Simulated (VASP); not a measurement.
The cell holds one SiC (wurtzite) (1 1 -2 0) slab, with vacuum along c, ions free to move until forces fall under 0.03 eV/Å, no reconstruction beyond this cell, dipole correction on. Ionisation potential and electron affinity count from the cell's own band edges, surface states included.

Data:

```
CELL_PARAMETERS angstrom
      5.07577     0.00000     0.00000
      0.00000     5.35393     0.00000
      0.00000     0.00000    24.32729
ATOMIC_POSITIONS crystal
  Si 0.01805 0.88406 0.64988
  Si 0.51805 0.61594 0.64988
  Si 0.99746 0.41597 0.59730
  Si 0.49746 0.08403 0.59730
  Si 0.00067 0.91550 0.53151
  Si 0.50067 0.58450 0.53151
  Si 0.00067 0.41550 0.46849
  Si 0.50067 0.08450 0.46849
  Si 0.99746 0.91597 0.40270
  Si 0.49746 0.58403 0.40270
  Si 0.01805 0.38406 0.35012
  Si 0.51805 0.11594 0.35012
  C  0.36100 0.91333 0.65739
  C  0.86100 0.58667 0.65739
  C  0.37135 0.41353 0.59606
  C  0.87135 0.08647 0.59606
  C  0.37647 0.91837 0.53182
  C  0.87647 0.58163 0.53182
  C  0.37647 0.41837 0.46818
  C  0.87647 0.08163 0.46818
  C  0.37135 0.91353 0.40394
  C  0.87135 0.58647 0.40394
  C  0.36100 0.41333 0.34261
  C  0.86100 0.08667 0.34261
```

Calculation: PBE GGA, VASP's PBE PAW potentials (set 64) (plane waves; VASP). Numerical set-up: 450 eV cut-off, 4×4×1 Γ-centred mesh, Gaussian smearing of 0.050 eV, potentials Si C.

Slab and bulk use different k-meshes, so the surface energy is good to a few per cent at best.

**Question.** Predict its surface energy, ionisation potential, electron affinity.

**Answer.** 
```json
{
 "surface_energy": "2.58 J/m^2",
 "ionisation_potential": "5.57 eV",
 "electron_affinity": "3.92 eV"
}
```

The cell is a thin slab with vacuum, built from SiC (wurtzite, the rare 2H polytype): (110) face.
